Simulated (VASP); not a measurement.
GaF:

```xyz
2
Lattice="0.0000 2.5770 2.5770 2.5770 0.0000 2.5770 2.5770 2.5770 0.0000" Properties=species:S:1:pos:R:3 pbc="T T T"
Ga    1.2885    1.2885    1.2885
F     0.0000    0.0000    0.0000
```

The cell was built by a generator and needn't be a form met in nature.

```yaml
Program: VASP 6.6.1
Task: relaxation of cell and atoms
Functional: vdW-DF
Potentials_or_basis: VASP PAW PBE potentials, release 64 (Ga_d, F)
Cutoff: 600 eV
k_mesh: 9 × 9 × 9
Occupations: fermi-dirac, width 0.05 eV
Spin: no spin polarisation
```

At the start: pressure 17.8 GPa; volume 17.11 Å³/atom.

Where does the relaxation end?

Over 19 steps the energy falls by 298.6 meV/atom and the volume is 24.04 Å³/atom (+40.5 %); space group F-43m (No. 216, to 0.05 Å).

Step by step:
| step | energy change (eV) | largest force (eV/Å) | pressure (GPa) | volume (Å³) |
| --- | --- | --- | --- | --- |
| 1 | 0.0000 | 0.0000 | 17.85 | 34.23 |
| 2 | -0.5694 | 0.0000 | 2.57 | 44.56 |
| 3 | -0.5726 | 0.0000 | -2.00 | 51.88 |
| 4 | -0.5973 | 0.0000 | -0.10 | 48.31 |
| 5 | -0.5973 | 0.0000 | 0.11 | 48.00 |
| 6 | -0.5973 | 0.0000 | 0.12 | 48.00 |
| 7 | -0.5973 | 0.0000 | 0.12 | 48.00 |
| 8 | -0.5973 | 0.0000 | 0.10 | 48.00 |
| 9 | -0.5973 | 0.0000 | 0.11 | 48.00 |
| 10 | -0.5973 | 0.0000 | 0.11 | 48.00 |
| 11 | -0.5973 | 0.0000 | 0.11 | 48.00 |
| 12 | -0.5973 | 0.0000 | 0.11 | 48.00 |
| 13 | -0.5973 | 0.0000 | 0.11 | 48.00 |
| 14 | -0.5973 | 0.0000 | 0.12 | 48.00 |
| 15 | -0.5973 | 0.0000 | 0.12 | 48.01 |
| 16 | -0.5973 | 0.0000 | 0.09 | 48.01 |
| 17 | -0.5973 | 0.0000 | 0.07 | 48.02 |
| 18 | -0.5973 | 0.0000 | 0.08 | 48.04 |
| 19 | -0.5973 | 0.0000 | 0.05 | 48.07 |

Final structure:
```yaml
crystal:
  lattice:
    - [0.00000, 2.88597, 2.88597]
    - [2.88597, 0.00000, 2.88597]
    - [2.88597, 2.88597, 0.00000]
  atoms:
    - { symbol: Ga, position: [0.25000, 0.25000, 0.25000] }
    - { symbol: F, position: [0.00000, 0.00000, 0.00000] }
```

Caveat: the volume moved by over 15 % at a fixed basis, so the end points are rough; the PAW data sets were made with another functional, which shifts forces and pressure a little.

Time and hardware: the vdW-DF cell relaxation behind this (2 atoms in its input) took 10 min of wall time on one MPI rank of Intel Xeon Platinum 8259CL (Skylake/Cascade Lake). The command was `mpirun -np 1 vasp_std > vasp.out`. The host was shared, so the time is rough.
